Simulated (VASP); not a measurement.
Input for VASP

**POSCAR**
```
Se
1
    2.2287000000    -3.8602220000     0.0000000000
    2.2287000000     3.8602220000     0.0000000000
    0.0000000000     0.0000000000     5.0490000000
Se
3
Cartesian
  0.0000000000   0.2250000000   0.6666670000
  0.7750000000   0.7750000000   0.0000000000
  0.2250000000   0.0000000000   0.3333330000
```

### INCAR
```
SYSTEM = Se
PREC = Accurate
ENCUT = 400
EDIFF = 1E-6
NELM = 100
ALGO = Normal
LREAL = .FALSE.
LASPH = .TRUE.
ISMEAR = 0
SIGMA = 0.05
GGA = PE
LMAXMIX = 4
LWAVE = .FALSE.
LCHARG = .FALSE.
ISIF = 2
```

**KPOINTS**
```
Automatic mesh
0
Gamma
5 5 4
0 0 0
```

POTCAR, in this order: Se (PBE.64 set). Program: vasp_std.

The resulting files:

### standard output
```
 POSCAR found type information on POSCAR Se
 POSCAR found :  1 types and       3 ions
 Reading from existing POTCAR
 Reading from existing POTCAR
 LDA part: xc-table for (Slater+PW92), standard interpolation

 -----------------------------------------------------------------------------
|                                                                             |
|           W    W    AA    RRRRR   N    N  II  N    N   GGGG   !!!           |
|           W    W   A  A   R    R  NN   N  II  NN   N  G    G  !!!           |
|           W    W  A    A  R    R  N N  N  II  N N  N  G       !!!           |
|           W WW W  AAAAAA  RRRRR   N  N N  II  N  N N  G  GGG   !            |
|           WW  WW  A    A  R   R   N   NN  II  N   NN  G    G                |
|           W    W  A    A  R    R  N    N  II  N    N   GGGG   !!!           |
|                                                                             |
|     The distance between some ions is very small. Please check the          |
|     nearest-neighbor list in the OUTCAR file.                               |
|     I HOPE YOU KNOW WHAT YOU ARE DOING!                                     |
|                                                                             |
 -----------------------------------------------------------------------------

 POSCAR, INCAR and KPOINTS ok, starting setup
 WAVECAR not read
 entering main loop
       N       E                     dE             d eps       ncg     rms          rms(c)
DAV:   1     0.105581305041E+04    0.10558E+04   -0.66698E+03  1326   0.925E+02
DAV:   2     0.909893371386E+03   -0.14592E+03   -0.13936E+03  2050   0.207E+02
DAV:   3     0.892307780777E+03   -0.17586E+02   -0.17458E+02  1655   0.867E+01
DAV:   4     0.891718332308E+03   -0.58945E+00   -0.58783E+00  1820   0.198E+01
DAV:   5     0.891699520038E+03   -0.18812E-01   -0.18809E-01  1798   0.327E+00    0.484E+02
DAV:   6     0.909048315127E+03    0.17349E+02   -0.28616E+01  1576   0.355E+01    0.237E+02
DAV:   7     0.914649273881E+03    0.56010E+01   -0.30277E+00  1711   0.158E+01    0.466E+01
DAV:   8     0.914896523149E+03    0.24725E+00   -0.37263E-01  1796   0.494E+00    0.120E+01
DAV:   9     0.914910925483E+03    0.14402E-01   -0.50741E-02  2158   0.154E+00    0.279E+00
DAV:  10     0.914911402138E+03    0.47665E-03   -0.39579E-03  1681   0.469E-01    0.128E+00
DAV:  11     0.914911552802E+03    0.15066E-03   -0.10930E-03  1936   0.232E-01    0.365E-01
DAV:  12     0.914911557889E+03    0.50869E-05   -0.61629E-05  1847   0.637E-02    0.147E-01
DAV:  13     0.914911563277E+03    0.53881E-05   -0.13462E-05  1723   0.296E-02    0.321E-02
DAV:  14     0.914911562313E+03   -0.96408E-06   -0.22197E-06  1353   0.132E-02
   1 F= 0.91491156E+03 E0= 0.91491156E+03  d E =-.775776E-13
```

File OUTCAR:
```
------------------------ aborting loop because EDIFF is reached ----------------------------------------
  FORCE on cell =-STRESS in cart. coord.  units (eV):
  Direction    XX          YY          ZZ          XY          YZ          ZX
  --------------------------------------------------------------------------------------
  Total      501.3770010    561.1303521    700.1487511      1.7023770    202.8094853   -562.3697149
  in kB     9246.4649913  10348.4446752  12912.2414941     31.3954751   3740.2409805 -10371.3011777
  external PRESSURE =   10835.7170535 kB  Pullay stress =       0.0000000 kB
  volume of cell :       86.88
      direct lattice vectors                 reciprocal lattice vectors
     2.228700000 -3.860222000  0.000000000     0.224346031 -0.129526229  0.000000000
     2.228700000  3.860222000  0.000000000     0.224346031  0.129526229  0.000000000
     0.000000000  0.000000000  5.049000000     0.000000000  0.000000000  0.198059022
 POSITION                                       TOTAL-FORCE (eV/Angst)
 -----------------------------------------------------------------------------------
      2.22870     -3.63522      0.66667     -1304.857969   1033.188332   1834.561987
      0.77500      0.77500      0.00000       380.529481    424.976369   -271.261803
      0.22500      0.00000      0.33333       924.328488  -1458.164702  -1563.300184
 -----------------------------------------------------------------------------------
    total drift:                               -0.000956      0.000212      0.001982
  FREE ENERGIE OF THE ION-ELECTRON SYSTEM (eV)
  ---------------------------------------------------
  free  energy   TOTEN  =       914.9115623128 eV

  energy  without entropy=      914.9115623128  energy(sigma->0) =      914.91156231
```
(Selected blocks of OUTCAR.)

Task: From input and log, find the fault in this run and mend it.

Result: The cause: fractional coordinates stand under the word Cartesian. The run ends without an error. Against the sound run, the energy per atom (σ→0) increases by 308.472 eV/atom; the pressure goes up by 1083.88 GPa; the largest force rises by 2476.915 eV/Å. To mend it, correct POSCAR.
File POSCAR:
```
Se
1
    2.2287000000    -3.8602220000     0.0000000000
    2.2287000000     3.8602220000     0.0000000000
    0.0000000000     0.0000000000     5.0490000000
Se
3
Direct
  0.0000000000   0.2250000000   0.6666670000
  0.7750000000   0.7750000000   0.0000000000
  0.2250000000   0.0000000000   0.3333330000
```
The mended run (PBE GGA, plane waves, VASP's PBE PAW potentials (set 64)) converges, and its OSZICAR ends with
```
   1 F= -.10505810E+02 E0= -.10505810E+02  d E =-.548389E-16
```

The compound is Se in the trig structure. The cell was not relaxed at this level.
